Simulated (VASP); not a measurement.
Input:

```
TiSe2
1.0
    1.77011    -3.06592     0.00000
    1.77011     3.06592     0.00000
    0.00000     0.00000     6.55938
Ti Se
1 2
Direct
  0.02825   0.02825   0.00000
  0.33333   0.66667   0.23619
  0.66667   0.33333   0.76381
```

Level of theory: PBE GGA, VASP's PBE PAW potentials (set 64) (plane waves; VASP). Run with 480 eV cut-off, 10×10×4 Γ-centred mesh, first-order Methfessel-Paxton smearing of 0.10 eV, potentials Ti_sv Se.

Without a dispersion term in the relaxation, distances and binding between the weakly bound layers, chains or molecules are unreliable, and so is what depends on them.

Problem. Predict the energy per atom (σ→0), largest force, band gap (on the k-mesh) with the smallest direct gap where there is one.

Solution. 
| Property | Value |
|---|---|
| band gap (on the k-mesh) | none (metal, semimetal or under 0.01 eV) |
| energy per atom (σ→0) | -6.065 eV/atom |
| largest force | 0.00543 Ha/bohr |

Only differences to runs with the same potentials and settings are physical.

The compound is TiSe2 in the 1T layered structure. This cell was strained or had an atom moved on purpose.
